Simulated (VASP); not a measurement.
Input for VASP

POSCAR:
```
Mg2Si
1
    0.0000000000     3.1750000000     3.1750000000
    3.1750000000     0.0000000000     3.1750000000
    3.1750000000     3.1750000000     0.0000000000
Mg Si
2 1
Direct
  0.2500000000   0.2500000000   0.2500000000
  0.7500000000   0.7500000000   0.7500000000
  0.0000000000   0.0000000000   0.0000000000
```

**KPOINTS**
```
Automatic mesh
0
Gamma
6 6 6
0 0 0
```

INCAR:
```
SYSTEM = Mg2Si
PREC = Accurate
ENCUT = 400
EDIFF = 1E-6
NELM = 100
ALGO = Normal
LREAL = .FALSE.
LASPH = .TRUE.
ISMEAR = 0
SIGMA = 0.05
LWAVE = .FALSE.
LCHARG = .FALSE.
ISIF = 2
METAGGA = R2SCAN
LEPSILON = .TRUE.
```

POTCAR, in this order: Mg Si (PBE.64 set). Program: vasp_std.

### Question
What happens when VASP runs on this input?

### Answer
There is a fault: LEPSILON was set with a meta-GGA. VASP stops with an error: You have switched on METAGGA and linear-response routines. This combination is currently not supported. If you have selected LEPSILON=.TRUE., you can try using LCALCEPS=.TRUE. instead. In all other cases, VASP will stop. SOOO sorry... ----> I REFUSE TO CONTINUE WITH THIS SICK JOB ... BYE!!! <----

standard output:
```
 POSCAR found type information on POSCAR MgSi
 POSCAR found :  2 types and       3 ions
 Reading from existing POTCAR
 Reading from existing POTCAR

 -----------------------------------------------------------------------------
|                                                                             |
|               ----> ADVICE to this user running VASP <----                  |
|                                                                             |
|     You enforced a specific xc type in the INCAR file but a different       |
|     type was found in the POTCAR file.                                      |
|     I HOPE YOU KNOW WHAT YOU ARE DOING!                                     |
|                                                                             |
 -----------------------------------------------------------------------------

 LDA part: xc-table for (None), standard interpolation
 POSCAR, INCAR and KPOINTS ok, starting setup
 WAVECAR not read
 entering main loop
       N       E                     dE             d eps       ncg     rms          rms(c)
DAV:   1    -0.619832910174E+01   -0.61983E+01   -0.25728E+03   256   0.615E+02
DAV:   2    -0.185060984092E+02   -0.12308E+02   -0.11716E+02   360   0.621E+01
DAV:   3    -0.187356861712E+02   -0.22959E+00   -0.22959E+00   304   0.968E+00
DAV:   4    -0.187367518295E+02   -0.10657E-02   -0.10657E-02   416   0.786E-01
DAV:   5    -0.187367527795E+02   -0.95006E-06   -0.95005E-06   312   0.211E-02    0.418E+00
DAV:   6    -0.176683739174E+02    0.10684E+01   -0.11842E+00   312   0.544E+00    0.276E+00
DAV:   7    -0.176574943912E+02    0.10880E-01   -0.39747E-01   312   0.333E+00    0.154E+00
DAV:   8    -0.176683072105E+02   -0.10813E-01   -0.24312E-02   320   0.134E+00    0.299E-01
DAV:   9    -0.176676710778E+02    0.63613E-03   -0.30655E-03   280   0.286E-01    0.687E-02
DAV:  10    -0.176676870873E+02   -0.16010E-04   -0.13974E-04   360   0.902E-02    0.699E-02
DAV:  11    -0.176676988800E+02   -0.11793E-04   -0.60793E-06   352   0.236E-02    0.146E-02
DAV:  12    -0.176676990378E+02   -0.15789E-06   -0.11012E-06   216   0.536E-03
   1 F= -.17667699E+02 E0= -.17667699E+02  d E =-.351157E-11

 -----------------------------------------------------------------------------
|                                                                             |
|     EEEEEEE  RRRRRR   RRRRRR   OOOOOOO  RRRRRR      ###     ###     ###     |
|     E        R     R  R     R  O     O  R     R     ###     ###     ###     |
|     E        R     R  R     R  O     O  R     R     ###     ###     ###     |
|     EEEEE    RRRRRR   RRRRRR   O     O  RRRRRR       #       #       #      |
|     E        R   R    R   R    O     O  R   R                               |
|     E        R    R   R    R   O     O  R    R      ###     ###     ###     |
|     EEEEEEE  R     R  R     R  OOOOOOO  R     R     ###     ###     ###     |
|                                                                             |
|     You have switched on METAGGA and linear-response routines. This         |
|     combination is currently not supported. If you have selected            |
|     LEPSILON=.TRUE., you can try using LCALCEPS=.TRUE. instead. In all      |
|     other cases, VASP will stop. SOOO sorry...                              |
|                                                                             |
|       ---->  I REFUSE TO CONTINUE WITH THIS SICK JOB ... BYE!!! <----       |
|                                                                             |
 -----------------------------------------------------------------------------
```

To mend it, use a GGA with LEPSILON, or finite fields (LCALCEPS) with the meta-GGA. The plain static run on this cell (PBE GGA, plane waves, VASP's PBE PAW potentials (set 64)) converges, and its OSZICAR ends with
```
   1 F= -.88954870E+01 E0= -.88954800E+01  d E =-.140898E-04
```

The compound is Mg2Si in the antifluorite structure. The cell was not relaxed at this level.
